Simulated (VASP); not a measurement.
OSZICAR of a VASP run on SnS$_{2}$ (1T layered):

OSZICAR:
```
       N       E                     dE             d eps       ncg     rms          rms(c)
DAV:   1     0.208775444098E+03    0.20878E+03   -0.12699E+04   825   0.175E+03
DAV:   2     0.172973654521E+02   -0.19148E+03   -0.18708E+03   882   0.407E+02
DAV:   3    -0.604287974478E+01   -0.23340E+02   -0.22560E+02  1075   0.128E+02
DAV:   4    -0.679009868564E+01   -0.74722E+00   -0.74656E+00   985   0.243E+01
DAV:   5    -0.681113767108E+01   -0.21039E-01   -0.21033E-01  1303   0.407E+00    0.652E+00
DAV:   6    -0.604166187992E+01    0.76948E+00   -0.24001E+00  1192   0.134E+01    0.521E+00
DAV:   7    -0.604777984756E+01   -0.61180E-02   -0.29063E-01   964   0.309E+00    0.265E+00
DAV:   8    -0.605252491778E+01   -0.47451E-02   -0.25108E-02  1081   0.164E+00    0.687E-01
DAV:   9    -0.605321391194E+01   -0.68899E-03   -0.53427E-03  1020   0.618E-01    0.135E-01
DAV:  10    -0.605319391392E+01    0.19998E-04   -0.50400E-04  1075   0.194E-01    0.733E-02
DAV:  11    -0.605323836633E+01   -0.44452E-04   -0.96352E-05  1000   0.921E-02    0.439E-02
DAV:  12    -0.605323527594E+01    0.30904E-05   -0.45853E-06  1049   0.181E-02    0.133E-02
DAV:  13    -0.605323675079E+01   -0.14749E-05   -0.38196E-06   917   0.208E-02    0.223E-03
DAV:  14    -0.605323685259E+01   -0.10181E-06   -0.10856E-07   492   0.263E-03
   1 F= -.60532369E+01 E0= -.60532369E+01  d E =-.605324E+01
```

Problem. Which electronic solver shows in the log?

Solution. It is blocked Davidson (ALGO = Normal, or the opening steps of other solvers). The INCAR had ALGO = Normal.

Problem. Can the final energy be trusted as converged?

Solution. The run converged. It stopped with EDIFF = 1E-6, NELM = 100, NSW = 60 and EDIFFG = -0.02 after 1 ionic step (vdW-DF2, plane waves, VASP's PBE PAW potentials (set 64)).

The compound is SnS2 in the 1T layered structure. It was relaxed first, which changed the volume by +12 %. The start is the result of an earlier pass.
